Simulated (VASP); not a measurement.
Level of theory: PBE GGA, VASP's PBE PAW potentials (set 64) (plane waves; VASP 6.6.1).

VASP ran on this input.

INCAR:
```
# general
SYSTEM   =  Eu
PREC     =  Accurate
ENCUT    =  480
LREAL    =  .False.
LASPH    =  .True.

# electronic loop
EDIFF    =  1E-7
NELM     =  100
ALGO     =  Normal
LMAXMIX  =  6

# smearing
ISMEAR   =  1
SIGMA    =  0.1

# functional
GGA      =  PE

# ions
IBRION   =  2
NSW      =  40
ISIF     =  3
EDIFFG   =  -0.01
PSTRESS  =  10

# output
LWAVE    =  .False.
LCHARG   =  .False.
```

**POSCAR**
```
Eu
1
   -2.2276439632     2.2276439632     2.2276439632
    2.2276439632    -2.2276439632     2.2276439632
    2.2276439632     2.2276439632    -2.2276439632
Eu
1
Direct
  0.0000000000   0.0000000000   0.0000000000
```

### KPOINTS
```
Automatic mesh
0
G
10 10 10
0 0 0
```

POTCAR, in this order: Eu_2 (PBE.64 set). Program: vasp_std.

Output of the run:

### OUTCAR
```
 ion  position               nearest neighbor table
   1  0.000  0.000  0.000-
  LATTYP: Found a body centered cubic cell.
 ALAT       =     4.4552879264
 Subroutine PRICEL returns:
 Original cell was already a primitive cell.
 Subroutine GETGRP returns: Found 48 space group operations
The static configuration has the point symmetry O_h .
The dynamic configuration has the point symmetry O_h .
 Subroutine INISYM returns: Found 48 space group operations
 Subroutine IBZKPT returns following result:
 Found     47 irreducible k-points:

 Following reciprocal coordinates:
            Coordinates               Weight
  0.000000  0.000000  0.000000      1.000000
  0.100000  0.000000  0.000000     12.000000
  0.200000  0.000000  0.000000     12.000000
  0.300000  0.000000  0.000000     12.000000
  0.400000  0.000000  0.000000     12.000000
  0.500000  0.000000  0.000000      6.000000
  0.100000  0.100000  0.000000     24.000000
  0.200000  0.100000 -0.000000     48.000000
  0.300000  0.100000  0.000000     48.000000
  0.400000  0.100000  0.000000     48.000000
...
```

OSZICAR:
```
       N       E                     dE             d eps       ncg     rms          rms(c)
DAV:   1     0.717959180955E+01    0.71796E+01   -0.36910E+03   784   0.765E+02
DAV:   2    -0.170807003891E+01   -0.88877E+01   -0.87607E+01  1112   0.961E+01
DAV:   3    -0.183866292250E+01   -0.13059E+00   -0.12300E+00   976   0.835E+00
DAV:   4    -0.183996548830E+01   -0.13026E-02   -0.12975E-02  1264   0.134E+00
DAV:   5    -0.183997011475E+01   -0.46265E-05   -0.46265E-05   984   0.506E-02    0.686E+00
DAV:   6    -0.185284569608E+01   -0.12876E-01   -0.15251E-03  1184   0.434E-01    0.409E+00
DAV:   7    -0.186021039389E+01   -0.73647E-02   -0.36781E-03  1112   0.635E-01    0.563E-02
DAV:   8    -0.186023340416E+01   -0.23010E-04   -0.11910E-04  1264   0.910E-02    0.182E-02
DAV:   9    -0.186023901883E+01   -0.56147E-05   -0.76400E-06  1208   0.235E-02    0.578E-03
DAV:  10    -0.186023884066E+01    0.17817E-06   -0.13721E-06  1136   0.914E-03    0.161E-03
DAV:  11    -0.186023891895E+01   -0.78292E-07   -0.24142E-08   688   0.140E-03
   1 F= -.15842531E+01 E0= -.15842617E+01  d E =-.158425E+01
       N       E                     dE             d eps       ncg     rms          rms(c)
DAV:   1    -0.190262891216E+01   -0.42390E-01   -0.10040E+00   832   0.104E+01    0.889E-01
DAV:   2    -0.187072622848E+01    0.31903E-01   -0.31952E-02  1136   0.180E+00    0.480E-01
DAV:   3    -0.185727732469E+01    0.13449E-01   -0.40114E-02  1152   0.192E+00    0.223E-01
DAV:   4    -0.185725830111E+01    0.19024E-04   -0.31268E-04   992   0.159E-01    0.107E-01
DAV:   5    -0.185726862768E+01   -0.10327E-04   -0.89742E-05  1120   0.799E-02    0.879E-03
DAV:   6    -0.185726676135E+01    0.18663E-05   -0.25188E-06  1216   0.138E-02    0.166E-03
DAV:   7    -0.185726682479E+01   -0.63447E-07   -0.37660E-08   520   0.199E-03
   2 F= -.15921206E+01 E0= -.15920897E+01  d E =-.786745E-02
       N       E                     dE             d eps       ncg     rms          rms(c)
DAV:   1    -0.187201198302E+01   -0.14745E-01   -0.44571E-01   840   0.697E+00    0.594E-01
DAV:   2    -0.185791879310E+01    0.14093E-01   -0.14160E-02  1128   0.120E+00    0.319E-01
DAV:   3    -0.185200796599E+01    0.59108E-02   -0.17716E-02  1152   0.129E+00    0.149E-01
DAV:   4    -0.185200565949E+01    0.23065E-05   -0.14868E-04   960   0.108E-01    0.659E-02
DAV:   5    -0.185201263097E+01   -0.69715E-05   -0.37970E-05  1152   0.540E-02    0.631E-03
DAV:   6    -0.185201146916E+01    0.11618E-05   -0.12166E-06  1184   0.964E-03    0.107E-03
DAV:   7    -0.185201152247E+01   -0.53306E-07   -0.17638E-08   432   0.136E-03
   3 F= -.15938304E+01 E0= -.15937353E+01  d E =-.957728E-02
       N       E                     dE             d eps       ncg     rms          rms(c)
DAV:   1    -0.185152428807E+01    0.48718E-03   -0.50261E-03   880   0.741E-01    0.627E-02
DAV:   2    -0.185136589298E+01    0.15840E-03   -0.15995E-04  1128   0.130E-01    0.337E-02
DAV:   3    -0.185129933037E+01    0.66563E-04   -0.19964E-04  1152   0.137E-01    0.158E-02
DAV:   4    -0.185130020234E+01   -0.87197E-06   -0.17009E-06  1016   0.117E-02    0.700E-03
DAV:   5    -0.185130101405E+01   -0.81171E-06   -0.43093E-07  1144   0.578E-03    0.683E-04
DAV:   6    -0.185130092434E+01    0.89702E-07   -0.10481E-08   392   0.993E-04
   4 F= -.15938470E+01 E0= -.15937433E+01  d E =-.959392E-02
```

File OUTCAR:
```
------------------------ aborting loop because EDIFF is reached ----------------------------------------
  FORCE on cell =-STRESS in cart. coord.  units (eV):
  Direction    XX          YY          ZZ          XY          YZ          ZX
  --------------------------------------------------------------------------------------
  Total        0.2571883      0.2571883      0.2571883      0.0000000      0.0000000     -0.0000000
  in kB        9.9896847      9.9896847      9.9896847      0.0000000      0.0000000     -0.0000000
  external PRESSURE =      -0.0103153 kB  Pullay stress =      10.0000000 kB
  volume of cell :       41.25
      direct lattice vectors                 reciprocal lattice vectors
    -2.176623696  2.176623696  2.176623696     0.000000000  0.229713570  0.229713570
     2.176623696 -2.176623696  2.176623696     0.229713570  0.000000000  0.229713570
     2.176623696  2.176623696 -2.176623696     0.229713570  0.229713570  0.000000000
 POSITION                                       TOTAL-FORCE (eV/Angst)
 -----------------------------------------------------------------------------------
      0.00000     -0.00000      0.00000         0.000000      0.000000      0.000000
 -----------------------------------------------------------------------------------
    total drift:                                0.000000      0.000000      0.000000
  FREE ENERGIE OF THE ION-ELECTRON SYSTEM (eV)
  ---------------------------------------------------
  free  energy   TOTEN  =        -1.8513009243 eV

  energy  without entropy=       -1.8509897945  energy(sigma->0) =       -1.85119721
  enthalpy is  TOTEN    =        -1.5938470288 eV   P V=        0.2574538956

 reached required accuracy - stopping structural energy minimisation
```
(Selected blocks of OUTCAR.)

### CONTCAR
```
Eu
   1.00000000000000
    -2.1766236961458687    2.1766236961458687    2.1766236961458687
     2.1766236961458687   -2.1766236961458687    2.1766236961458687
     2.1766236961458687    2.1766236961458687   -2.1766236961458687
  Eu
     1
Direct
     0.0000000000000000    0.0000000000000000    0.0000000000000000
```

OUTCAR:
```
 val. band max:        1.9488192147   @ k =   0.3000   0.3000   0.0000

 cond. band min:       1.9967959578   @ k =  -0.4000  -0.4000   0.1000


 Fermi energy:         1.9853259056

 k-point     1 :       0.0000    0.0000    0.0000
  band No.  band energies     occupation
      1     -16.4825      2.00000
      2     -16.4825      2.00000
      3     -16.4825      2.00000
      4      -1.9132      2.00000
      5       4.6029      0.00000
      6       4.6030      0.00000
      7       4.6030      0.00000
      8       6.4100      0.00000

 k-point     2 :       0.1000    0.0000    0.0000
  band No.  band energies     occupation
      1     -16.5391      2.00000
      2     -16.4998      2.00000
      3     -16.4828      2.00000
      4      -1.6696      2.00000
      5       4.4012      0.00000
      6       4.4740      0.00000
      7       4.8493      0.00000
      8       6.1182      0.00000

 k-point     3 :       0.2000    0.0000    0.0000
  band No.  band energies     occupation
      1     -16.6833      2.00000
      2     -16.5447      2.00000
      3     -16.4837      2.00000
      4      -1.0015      2.00000
      5       3.9424     -0.00000
      6       3.9516     -0.00000
      7       5.5708      0.00000
      8       5.9971      0.00000

 k-point     4 :       0.3000    0.0000    0.0000
  band No.  band energies     occupation
      1     -16.8539      2.00000
      2     -16.5994      2.00000
      3     -16.4849      2.00000
      4      -0.1166      2.00000
      5       3.3598     -0.00000
      6       3.4983     -0.00000
      7       6.2421      0.00000
      8       6.6003      0.00000

 k-point     5 :       0.4000    0.0000    0.0000
  band No.  band energies     occupation
      1     -16.9863      2.00000
      2     -16.6430      2.00000
      3     -16.4859      2.00000
      4       0.5791      2.00000
      5       3.1857     -0.00000
      6       3.2331     -0.00000
      7       6.3971      0.00000
...
```

The 4f electrons are frozen in the core of the lanthanide potential, so the 4f levels and their magnetism are missing. Eu is a metal: the small spacing between the printed band edges comes from the finite k-mesh and is no gap. Energy and stress use the plane-wave basis of the starting cell.

The crystal is elemental Eu in the bcc structure. This run relaxes it under an external pressure of 1 GPa. Symmetry was kept, so distortions that lower it aren't found.
